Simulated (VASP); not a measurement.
Energy against volume of TlBr (CsCl type). These are PBE0 hybrid, VASP's PBE PAW potentials (set 64) (plane waves; VASP) values and carry that method's errors. Numerical set-up: 520 eV cut-off, 6×6×6 Γ-centred mesh, Gaussian smearing of 0.050 eV, potentials Tl_d Br.

```json
[
 {"V (Å³/atom)": "30.174", "E (eV/atom)": "-3.59934"},
 {"V (Å³/atom)": "31.168", "E (eV/atom)": "-3.60920"},
 {"V (Å³/atom)": "32.163", "E (eV/atom)": "-3.61378"},
 {"V (Å³/atom)": "33.158", "E (eV/atom)": "-3.61395"}
]
```

Q: Fit these four points and predict the energy of the run at 34.152 Å³/atom.

A: A cubic in V^(−2/3), the third-order Birch-Murnaghan form, passes through the four points with V0 = 32.70 Å³/atom and B0 = 21 GPa, and gives -3.6104 eV/atom there. The run gave -3.6105 eV/atom, -0.1 meV/atom from the fit; all five points give B0 = 21 GPa.

The compound is TlBr in the CsCl type structure. It was relaxed first. The cell's shape comes from a PBE relaxation.
